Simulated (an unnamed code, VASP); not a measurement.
# Cross-check of ZnSe between VASP and the unnamed code

Aim: how closely do two programs agree when they are given the same cell, functional and k mesh? The cell is generated by rule, not measured, and may not be a known phase. The structure shown is the end of the unnamed-code relaxation below.

Calculated with the unnamed code; plane waves, with VASP 6.6.1 beside it; PBE.

## 1. Set-up

The structure is cubic, space group F-43m (No. 216). Conventional cell: a = 5.736 Å, b = 5.736 Å, c = 5.736 Å, α = 90.00°, β = 90.00°, γ = 90.00°. Nearest to Zn lie 4 Se at 2.48 Å. Se has 4 Zn at 2.48 Å nearest. Farther neighbours and most contacts between anions are not listed. That group holds within 0.01 Å; judged at 0.001 Å it is R3m (No. 160).

## 2. The unnamed code: relaxation, PBE

The unnamed code runs on its default PAW (the set named soft_2) files.

This run makes the geometry at which the two programs are then compared.

The input, input.yaml:

```yaml
crystal:
  lattice:
    - [4.059, 0.0, 0.0]
    - [-2.0295, 3.515197114, 0.0]
    - [0.0, 0.0, 9.9416165741]
  atoms:
    - { symbol: Zn, position: [0.0, 0.0, 0.0] }
    - { symbol: Se, position: [0.0, 0.0, 0.25] }
    - { symbol: Zn, position: [0.3333333333, 0.6666666667, 0.3333333333] }
    - { symbol: Se, position: [0.3333333333, 0.6666666667, 0.5833333333] }
    - { symbol: Zn, position: [0.6666666667, 0.3333333333, 0.6666666667] }
    - { symbol: Se, position: [0.6666666667, 0.3333333333, 0.9166666667] }
kpoints:
  mp_grid: { grid: [6, 6, 4] }
scf:
  occupations: { method: fixed }
  max_iter: 120
hamiltonian:
  xc: pbe
output: {}
relax:
  f_tol: 0.01
  max_steps: 40
  cell: { fix: [a, b, angles] }
```

The run is started by

```sh
dft run input.yaml --threads 4 --pin off --max-ram 8192MiB --backend cpu --events-out ev --progress --plain --runs-dir out
```

Numbers of over 12 decimals in the logs are rounded to 6 here.

Output:

```text
Engine: dft, aarch64-unknown-linux-gnu
Pseudopotentials: kind: paw
Pseudopotential: Zn, paw, valence charge 12, recommended cutoff 420 eV (normal), Zn.paw
Pseudopotential: Se, paw, valence charge 16, recommended cutoff 420 eV (normal), Se.paw
Functional definition: PBE
  parameter kappa = 0.804
  parameter beta = 0.066725
  exchange = pbe_x(kappa = kappa, mu = beta*pi^2/3)
  correlation = pbe_c(beta = beta)
Crystal: 6 atoms, lattice volume = 141.849 Å³
Basis set: ecut = 420 eV, 2793 PW (Γ), exchange–correlation on 60×60×144 points (8 copies of the dense FFT grid, shifted against one another)
Bands: 51, of which v1, the nominal top of the filled ones, is band 42 counted from 1 (41 counted from 0)
Symmetry: 18 space group operations
Space group: R3m (ITA 160), of the structure as read, at distance tolerance 5.2e-5 Å
k-points: 24 of 144 (time reversal used)
Non-local potential: Zn, projectors of the file, l = 0: 2, l = 1: 2, l = 2: 3, l = 3: 1
Non-local potential: Se, projectors of the file, l = 0: 2, l = 1: 2, l = 2: 3, l = 3: 1
PAW form: soft (Blöchl's): semilocal exchange-correlation on the pseudo side does not see the compensation charge
PAW one-centre angular grid: Zn, 590 points (default); XC on 64 Gauss nodes
PAW one-centre angular grid: Se, 590 points (default); XC on 64 Gauss nodes
Initial density: superposition of atomic densities (neutral atoms: chi_scale 0, normalization atom), corrected by the library's trained network
Initial wavefunctions: pseudopotential atomic-orbital guess
Functional: x = pbe(κ = 0.804, μ = 0.219515), c = pbe(β = 0.066725)
SCF iter   1: F=—  HF=-26368.602796 eV  |F-HF|=—  |Δ(HF+E_count)|=         —  Δρ=7.54e-4  dr2=1.33e-3  ethr=1.77e-3  ⟨swp⟩=5.2  Hψ=4240  notcnv=0  defer=154
preconditioner: auto → Resta (q_TF=auto, 2.500 Å⁻¹)  ε∞=5.3  [insulator: Δε(μ)=1.130 eV  Ē_g=10.985 eV  n_scr=36 (ndim 8)  ℏωp=22.9 eV  f_vac=0.129  ε∞_Penn≈5.3]
SCF iter   2: F=—  HF=-26368.602457 eV  |F-HF|=—  |Δ(HF+E_count)|=   3.39e-4  Δρ=4.50e-4  dr2=4.24e-4  ethr=1.58e-6  ⟨swp⟩=2.0  Hψ=1801  notcnv=0  defer=162
SCF iter   3: F=—  HF=-26368.602542 eV  |F-HF|=—  |Δ(HF+E_count)|=   8.49e-5  Δρ=3.21e-4  dr2=7.87e-5  ethr=5.05e-7  ⟨swp⟩=2.0  Hψ=1834  notcnv=0  defer=114
automatic band count: iteration 3 solves 49 bands in place of 51: the levels show a gap, and the empty bands left out lie too high to hold charge; the band table lists the bands solved (type scf.n_extra_bands for more)
SCF iter   4: F=—  HF=-26368.602505 eV  |F-HF|=—  |Δ(HF+E_count)|=   3.68e-5  Δρ=8.94e-5  dr2=1.10e-5  ethr=9.36e-8  ⟨swp⟩=2.0  Hψ=1708  notcnv=0  defer=53
SCF iter   5: F=—  HF=-26368.602533 eV  |F-HF|=—  |Δ(HF+E_count)|=   2.74e-5  Δρ=3.04e-5  dr2=2.67e-6  ethr=1.30e-8  ⟨swp⟩=2.3  Hψ=1712  notcnv=0  defer=55
SCF iter   6: F=—  HF=-26368.602537 eV  |F-HF|=—  |Δ(HF+E_count)|=   3.91e-6  Δρ=9.75e-6  dr2=1.75e-7  ethr=3.18e-9  ⟨swp⟩=2.0  Hψ=1780  notcnv=0  defer=71
SCF iter   7: F=-26368.602537 eV  HF=-26368.602537 eV  |F-HF|=2.68e-8  |Δ(HF+E_count)|=   2.99e-7  Δρ=3.84e-6  dr2=2.87e-8  ethr=1.19e-10  ⟨swp⟩=4.2  Hψ=4319  notcnv=0
SCF 1 converged in 7 iterations: F = -26368.602537 eV  dr2 = 2.87e-8
  greatest PAW one-centre occupation: 1.000 electrons in one spin orbital (limit 2), on the Se atom at site 5 (counted from 0), in its partial waves of l = 2
relax step   1: F+E_penalty+E_count = -26368.60253677 eV  Δ(F+E_penalty+E_count) = +0.000e0 eV  max|allowed force component| = 5.420e-4 eV/Å  Δτ_max = 0.0000 Å  P = -0.204 GPa  Ω = 141.849 Å³  fix = [a, b, alpha, beta, gamma]  reactions: a -0.190, b -0.190 GPa  (7 SCF iters, dr2 threshold 1.00e-7 eV, accepted)
[...]
relax step   2: F+E_penalty+E_count = -26368.60284625 eV  Δ(F+E_penalty+E_count) = -3.095e-4 eV  max|allowed force component| = 2.217e-3 eV/Å  Δτ_max = 0.0012 Å  P = -0.094 GPa  Ω = 141.571 Å³  energy of the carried Pulay correction = +8.825e-5 eV  fix = [a, b, alpha, beta, gamma]  reactions: a -0.125, b -0.125 GPa  (5 SCF iters, dr2 threshold 1.36e-7 eV, accepted)
[...]
relax step   3: F+E_penalty+E_count = -26368.60276401 eV  Δ(F+E_penalty+E_count) = +8.224e-5 eV  max|allowed force component| = 2.198e-3 eV/Å  Δτ_max = 0.0000 Å  P = -0.094 GPa  Ω = 141.571 Å³  fix = [a, b, alpha, beta, gamma]  reactions: a -0.125, b -0.125 GPa  stress off target by 3.30e-2 GPa on what of the cell is left free  SCF on the basis re-selected at this cell (its energy is not comparable with the rows above)  (6 SCF iters)
basis re-selected at this cell: Δ(F+E_penalty+E_count) = +8.224e-5 eV, ΔP = -0.000 GPa vs the last step (what re-selecting the basis moved, of the pressure what is left beyond the Pulay correction that the steps carried, after the strain that the cell walked since its last selection, with what the two solves' SCF thresholds leave and, on support functions, any second-order correction that the steps lacked; it is no m [...]
SCF converged after 6 iterations
Free energy (F): -26368.602764 eV
Harris-Foulkes:  -26368.602764 eV  (|F-HF|=3.27e-11)
Internal energy: -26368.602764 eV  (E = F + TS)
E sigma→0 (E₀):  -26368.602764 eV
Fermi energy:    6.300503 eV
--- Per-component energies (eV) ---
  E_band       = -1176.803650
  E_kinetic    = 747.912632
  E_local      = -13335.405438  (includes V_loc(G=0)·N_el)
  E_nonlocal   = 56.149187
  E_hartree    = 6170.128351
  E_xc         = -723.007664
  E_vxc        = -448.858913  (∫ρ·V_xc dr)
  E_paw        = -11219.408779  (= ΣΔE_a)
  E_vpaw       = -536.854704  (= ΣTr[D̂ρ^β])
  E_aug_tail   = -0.002791  (compensation charges beyond the density's cutoff)
  E_ewald      = -8064.968260
  E_smearing   = -0.000000  (= −TS)
  E_closure    = 0.000000  (closes the sum)
  Σ components = -26368.602764   (vs F -26368.602764, Δ=0.00e0)
--- Forces (eV/Å), atoms counted from 1 ---
  atom   1  Zn    -0.00000000     0.00000000     0.00219775
  atom   2  Se     0.00000000    -0.00000000    -0.00219791
  atom   3  Zn    -0.00000000     0.00000000     0.00219775
  atom   4  Se    -0.00000000    -0.00000000    -0.00219791
  atom   5  Zn    -0.00000000     0.00000000     0.00219775
  atom   6  Se    -0.00000000    -0.00000000    -0.00219791
  max |Σ_I F_I| component: 4.92e-7 eV/Å
--- Stress (GPa, compression-positive) ---
       -0.125170       0.000000       0.000000
       -0.000000      -0.125170       0.000000
       -0.000000       0.000000      -0.032979
  P = ⅓ Tr σ = -0.0944 GPa (-0.944 kbar)
--- Relaxed structure (2 steps of the walk, 2 accepted, 1 SCFs on fresh bases) ---
  F+E_penalty+E_count = -26368.60276401 eV   max|allowed force component| = 2.198e-3 eV/Å   (the final SCF, on the basis selected at the relaxed cell)
  cell:  # Å, volume = 141.5707 Å³
    - [4.059000, 0, 0]
    - [-2.029500, 3.515197, 0]
    - [0, 0, 9.922127]
  atoms:
    - { symbol: Zn, position: [0, 0, -0.00012075] }
    - { symbol: Se, position: [0, 0, 0.250121] }
    - { symbol: Zn, position: [0.333333, 0.666667, 0.333213] }
    - { symbol: Se, position: [0.333333, 0.666667, 0.583454] }
    - { symbol: Zn, position: [0.666667, 0.333333, 0.666546] }
    - { symbol: Se, position: [0.666667, 0.333333, 0.916787] }
```

It took 7.7 s on 4 threads of Arm Neoverse V2, shared host; peak memory 0.51 GiB.

## 3. VASP: single point, PBE

The same cell, functional and mesh now go to VASP, with its own data sets.

Lines of VASP's logs that name or quote its potential files are left out.

The input, INCAR:

```
SYSTEM = ZnSe
PREC = Accurate
ENCUT = 500
EDIFF = 1E-06
NELM = 120
ISMEAR = 0
SIGMA = 0.01
LREAL = .FALSE.
ALGO = Normal
GGA = PE
NBANDS = 33
LORBIT = 11
LWAVE = .FALSE.
LCHARG = .FALSE.
ISIF = 2
LASPH = .TRUE.
GGA_COMPAT = .FALSE.
EFERMI = MIDGAP
KPAR = 2
```

The input, POSCAR:

```
ZnSe
1.0
    4.0590000000      0.0000000000      0.0000000000
   -2.0295000000      3.5151971140      0.0000000000
    0.0000000000      0.0000000000      9.9221267762
Zn Se
3 3
Direct
    1.0000000000      1.0000000000      0.9998792504
    0.3333333333      0.6666666667      0.3332125838
    0.6666666667      0.3333333333      0.6665459171
    1.0000000000      1.0000000000      0.2501207496
    0.3333333333      0.6666666667      0.5834540829
    0.6666666667      0.3333333333      0.9167874162
```

The input, KPOINTS:

```
Automatic mesh
0
Gamma
6 6 4
0 0 0
```

Potentials, in the order of the species: Zn and Se (PBE family, release 64).

The run is started by

```sh
mpirun -np 2 vasp_std
```

Output:

```text
[banner, memory and clock lines left out]
running    2 mpi-ranks, on    1 nodes
 distrk:  each k-point on    1 cores,    2 groups
 distr:  one band on    1 cores,    1 groups

 POSCAR found type information on POSCAR ZnSe
 POSCAR found :  2 types and       6 ions
 LDA part: xc-table for (Slater+PW92), standard interpolation
 POSCAR, INCAR and KPOINTS ok, starting setup
 FFT: planning ... GRIDC
 FFT: planning ... GRID_SOFT
 FFT: planning ... GRID
 WAVECAR not read
 entering main loop
       N       E                     dE             d eps       ncg     rms          rms(c)
DAV:   1     0.374988497103E+03    0.37499E+03   -0.24727E+04  1584   0.181E+03
DAV:   2     0.201131719774E+02   -0.35488E+03   -0.34664E+03  1648   0.387E+02
DAV:   3    -0.179595072235E+02   -0.38073E+02   -0.37841E+02  1875   0.126E+02
DAV:   4    -0.189539487616E+02   -0.99444E+00   -0.99253E+00  1850   0.203E+01
DAV:   5    -0.189626533380E+02   -0.87046E-02   -0.87014E-02  1867   0.184E+00    0.772E+00
DAV:   6    -0.181012770872E+02    0.86138E+00   -0.22031E+00  2147   0.335E+01    0.599E+00
DAV:   7    -0.180937329117E+02    0.75442E-02   -0.14905E+00  1719   0.610E+00    0.218E+00
DAV:   8    -0.180904288133E+02    0.33041E-02   -0.50539E-02  1919   0.268E+00    0.653E-01
DAV:   9    -0.180906900380E+02   -0.26122E-03   -0.12541E-02  2040   0.157E+00    0.136E-01
DAV:  10    -0.180907980059E+02   -0.10797E-03   -0.11066E-03  1827   0.428E-01    0.765E-02
DAV:  11    -0.180910266252E+02   -0.22862E-03   -0.42237E-04  1650   0.110E-01    0.177E-02
DAV:  12    -0.180910342489E+02   -0.76238E-05   -0.28739E-05  2103   0.884E-02    0.689E-03
DAV:  13    -0.180910377810E+02   -0.35321E-05   -0.12937E-05  1660   0.272E-02    0.363E-03
DAV:  14    -0.180910372789E+02    0.50213E-06   -0.11104E-06  1379   0.712E-03
   1 F= -.18091037E+02 E0= -.18091037E+02  d E =0.000000E+00
```

Parts of OUTCAR (step 3):

```text
ion  position               nearest neighbor table
   1  0.000  0.000  1.000-   4 2.48   6 2.48   6 2.48   6 2.48
   2  0.333  0.667  0.333-   5 2.48   4 2.48   4 2.48   4 2.48
   3  0.667  0.333  0.667-   6 2.48   5 2.48   5 2.48   5 2.48
   4  0.000  0.000  0.250-   1 2.48   2 2.48   2 2.48   2 2.48
   5  0.333  0.667  0.583-   2 2.48   3 2.48   3 2.48   3 2.48
   6  0.667  0.333  0.917-   3 2.48   1 2.48   1 2.48   1 2.48

  LATTYP: Found a hexagonal cell.
 ALAT       =     4.0590000000
 C/A-ratio  =     2.4444756778

 Subroutine GETGRP returns: Found  6 space group operations
 (whereof  6 operations were pure point group operations)

The static configuration has the point symmetry C_3v.

 Found     24 irreducible k-points:

   k-points           NKPTS =     24   k-points in BZ     NKDIM =     24   number of bands    NBANDS=     33

   dimension x,y,z NGX =    30 NGY =   30 NGZ =   72
   dimension x,y,z NGXF=    60 NGYF=   60 NGZF=  144

   ENCUT  =  500.0 eV  36.75 Ry    6.06 a.u.   7.40  7.40 18.09*2*pi/ulx,y,z

   NELECT =      54.0000    total number of electrons

 k-points in reciprocal lattice and weights: Automatic mesh
   0.00000000  0.00000000  0.00000000       0.007
   0.16666667  0.00000000  0.00000000       0.042
   0.33333333  0.00000000  0.00000000       0.042
   0.50000000  0.00000000  0.00000000       0.021
   0.16666667  0.16666667  0.00000000       0.042
   0.33333333  0.16666667  0.00000000       0.083
   0.33333333  0.33333333  0.00000000       0.014
   0.00000000  0.00000000  0.25000000       0.014
   0.16666667  0.00000000  0.25000000       0.042
[...]
0.33333333  0.16666667  0.50000000       0.083
   0.33333333  0.33333333  0.50000000       0.014

 average (electrostatic) potential at core
       1 -37.3163       2 -37.3163       3 -37.3163       4 -56.1989       5 -56.1989
       6 -56.1989

 E-fermi :   1.8873

 k-point     1 :       0.0000    0.0000    0.0000
  band No.  band energies     occupation
    ...
     23       0.6654      2.00000
     24       0.6654      2.00000
     25       1.3073      2.00000
     26       1.3073      2.00000
     27       1.3181      2.00000
     28       2.4565      0.00000
     29       3.9023      0.00000
     30       3.9023      0.00000
     31       7.1122      0.00000
     32       7.1122      0.00000
    ...

 k-point     2 :       0.1667    0.0000    0.0000
  band No.  band energies     occupation
    ...
     23      -0.1193      2.00000
     24       0.1353      2.00000
     25       0.6274      2.00000
     26       0.9761      2.00000
     27       1.0790      2.00000
     28       3.8001      0.00000
     29       4.9189      0.00000
     30       4.9894      0.00000
     31       6.7241      0.00000
     32       6.7938      0.00000
    ...

 k-point     3 :       0.3333    0.0000    0.0000
  band No.  band energies     occupation
    ...
     23      -0.7834      2.00000
     24      -0.4921      2.00000
     25       0.2728      2.00000
     26       0.3975      2.00000
     27       0.4131      2.00000
     28       4.5633      0.00000
     29       4.7726      0.00000
     30       5.2547      0.00000
     31       5.3960      0.00000
     32       6.9914      0.00000
    ...

  Total        0.0594157      0.0594157      0.1395766      0.0000000      0.0000000     -0.0000000
  in kB        0.6724169      0.6724169      1.5796088      0.0000000      0.0000000     -0.0000000
  external PRESSURE =       0.9748142 kB  Pullay stress =       0.0000000 kB

  energy-cutoff  :      500.00
  volume of cell :      141.57
      direct lattice vectors                 reciprocal lattice vectors
     4.059000000  0.000000000  0.000000000     0.246366100  0.142239534  0.000000000
    -2.029500000  3.515197114  0.000000000     0.000000000  0.284479068  0.000000000
     0.000000000  0.000000000  9.922126776     0.000000000  0.000000000  0.100784844

 POSITION                                       TOTAL-FORCE (eV/Angst)
 -----------------------------------------------------------------------------------
      0.00000      0.00000      9.92093        -0.000000      0.000000      0.002192
     -0.00000      2.34346      3.30618        -0.000000     -0.000000      0.002192
      2.02950      1.17173      6.61355         0.000000      0.000000      0.002192
      0.00000      0.00000      2.48173        -0.000000      0.000000     -0.002192
     -0.00000      2.34346      5.78911         0.000000     -0.000000     -0.002192
      2.02950      1.17173      9.09648        -0.000000     -0.000000     -0.002192
 -----------------------------------------------------------------------------------
    total drift:                               -0.000000      0.000001      0.000415

  FREE ENERGIE OF THE ION-ELECTRON SYSTEM (eV)
  ---------------------------------------------------
  free  energy   TOTEN  =       -18.0910372789 eV

  energy  without entropy=      -18.0910372789  energy(sigma->0) =      -18.09103728

 total charge
# of ion       s       p       d       tot
------------------------------------------
    1        0.526   0.420   9.783  10.728
    2        0.526   0.420   9.783  10.728
    3        0.526   0.420   9.783  10.728
    4        1.438   2.409   0.027   3.874
    5        1.438   2.409   0.027   3.874
    6        1.438   2.409   0.027   3.874
--------------------------------------------------
tot          5.891   8.486  29.430  43.806

[... 3 further parts left out ...]
```

The run ends at a pressure of 0.10 GPa, with forces up to 0.0022 eV/Å.

## 4. Comparison

Known differences besides the potentials themselves: fixed occupations in the unnamed code, narrow Gaussian smearing in VASP; the data sets hold 84 valence electrons in the unnamed code (on its default PAW (the set named soft_2) files) and 54 in VASP; the cutoff is 420 eV in the unnamed code and 500 eV in VASP; the unnamed code's pressure holds a Pulay correction, VASP's none. Total energies have different zeros and are not compared.

Both answers:

| quantity | unnamed code | VASP | difference |
| --- | --- | --- | --- |
| pressure (GPa) | -0.09 | 0.10 | -0.19 |
| gap on the k mesh (eV) | 1.137 | 1.138 | -0.001 |

A gap on the mesh is an upper bound, since the band edges may lie between its points.

## 5. Results

```json
{
 "difference in gap on the k mesh (single point, PBE)": "-9.8e-4 eV"
}
```

The difference in gap on the k mesh is -9.8e-4 eV (single point, PBE), within the 0.08 eV picked in this series as the mark of a large difference. The data sets hold unlike numbers of valence electrons (84 in the unnamed code and 54 in VASP), so part of the differences may come from the potentials. Such differences can come from data sets, numerical settings and the points named under the comparisons, not from the functional's error against experiment.

[Lines on the potential files, build, host, timing and source positions are cut from VASP's logs without a mark.]

[Logs are printed without paths, hosts, clocks, repeated set-up lines and the standing remarks that a program may print on its own settings, such as how far it seeks lower states.]

[Hosts, paths, dates, database ids (printed as entryN), source tags and the programs' standing remarks are cut or masked in the printed files.]

[VASP runs that did not converge can be left out without a line of their own.]
